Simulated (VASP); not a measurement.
These are PBEsol GGA, VASP's PBE PAW potentials (set 64) (plane waves; VASP 6.6.1) values and carry that method's errors.

Gaps are without spin-orbit coupling.

| Item | Result |
|---|---|
| volume per atom | 12.66 Å³/atom |
| band gap (over mesh and band path) | 7.13 eV |
| smallest direct gap (over mesh and band path) | 7.45 eV |

Question: Which relaxed crystal gives these values?
A. ZnHgS2, R3m (160)
B. BaAlGeH, P3m1 (156)
C. MgBr2, P-3m1 (164)
D. KMgF3, Pm-3m (221)

Answer: D, KMgF3, Pm-3m (221)
